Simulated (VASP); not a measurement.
All values below come from PBE GGA, VASP's PBE PAW potentials (set 64) (plane waves; VASP).

A VASP calculation is set up with these files.

**KPOINTS**
```
Automatic mesh
0
Gamma
1 1 1
0 0 0
```

### INCAR
```
# general
SYSTEM  = Zn atom
PREC    = Normal
ENCUT   = 520   # plane-wave cut-off (eV)
LREAL   = .False.
LASPH   = .True.   # aspherical one-centre terms
ISYM    = 0

# electronic loop
EDIFF   = 1E-6
NELM    = 100
ALGO    = Normal
LMAXMIX = 4

# smearing
ISMEAR  = 0
SIGMA   = 0.01   # width (eV)

# functional
GGA     = PE   # PBE

# spin
ISPIN   = 2   # spin-polarised
MAGMOM  = 0
NUPDOWN = 0

# output
LWAVE   = .True.
LCHARG  = .False.
LORBIT  = 10
```

File POSCAR:
```
Zn atom
26.0
  0.4615384615   0.0000000000   0.0000000000
  0.0000000000   0.4807692308   0.0000000000
  0.0000000000   0.0000000000   0.5000000000
Zn
1
Cart
  0.0000000000   0.0000000000   0.0000000000
```

POTCAR, in this order: Zn (PBE.64 set). Program: vasp_gam.

Output

**OSZICAR**
```
       N       E                     dE             d eps       ncg     rms          rms(c)
DAV:   1     0.489115930081E+02    0.48912E+02   -0.24519E+03    40   0.596E+02
DAV:   2     0.401763671710E+01   -0.44894E+02   -0.44667E+02    48   0.170E+02
DAV:   3     0.222457949878E-01   -0.39954E+01   -0.39945E+01    48   0.652E+01
DAV:   4    -0.106864195084E-01   -0.32932E-01   -0.32932E-01    40   0.504E+00
DAV:   5    -0.109179439244E-01   -0.23152E-03   -0.23152E-03    40   0.530E-01    0.267E-02
DAV:   6    -0.109940401078E-01   -0.76096E-04   -0.59570E-05    40   0.104E-01    0.989E-03
DAV:   7    -0.110134086906E-01   -0.19369E-04   -0.16423E-06    40   0.176E-02    0.524E-03
DAV:   8    -0.110286018910E-01   -0.15193E-04   -0.66899E-07    40   0.130E-02    0.117E-03
DAV:   9    -0.110292569311E-01   -0.65504E-06   -0.26789E-08    32   0.311E-03
   1 F= -.11029257E-01 E0= -.11029257E-01  d E =-.211579E-12  mag=    -0.0000
```

OUTCAR:
```
------------------------ aborting loop because EDIFF is reached ----------------------------------------
  FORCE on cell =-STRESS in cart. coord.  units (eV):
  Direction    XX          YY          ZZ          XY          YZ          ZX
  --------------------------------------------------------------------------------------
  Total       -0.0056791      0.0033529     -0.0008600     -0.0000083      0.0000000     -0.0000066
  in kB       -0.0046661      0.0027548     -0.0007066     -0.0000068      0.0000000     -0.0000054
  external PRESSURE =      -0.0008727 kB  Pullay stress =       0.0000000 kB
  volume of cell :     1950.00
      direct lattice vectors                 reciprocal lattice vectors
    12.000000000  0.000000000  0.000000000     0.083333333  0.000000000  0.000000000
     0.000000000 12.500000000  0.000000000     0.000000000  0.080000000  0.000000000
     0.000000000  0.000000000 13.000000000     0.000000000  0.000000000  0.076923077
 POSITION                                       TOTAL-FORCE (eV/Angst)
 -----------------------------------------------------------------------------------
      0.00000      0.00000      0.00000         0.000004      0.000004     -0.000002
 -----------------------------------------------------------------------------------
    total drift:                                0.000004      0.000004     -0.000002
  FREE ENERGIE OF THE ION-ELECTRON SYSTEM (eV)
  ---------------------------------------------------
  free  energy   TOTEN  =        -0.0110292569 eV

  energy  without entropy=       -0.0110292569  energy(sigma->0) =       -0.01102926

 total charge

# of ion       s       p       d       tot
------------------------------------------
    1        0.879   0.000   9.739  10.618

 magnetization (x)

# of ion       s       p       d       tot
------------------------------------------
    1        0.000  -0.000  -0.000  -0.000
```
(Selected blocks of OUTCAR.)

The atom is in its closed-shell ground state, 3d¹⁰4s², with no moment.

The cell is a free atom in a box.
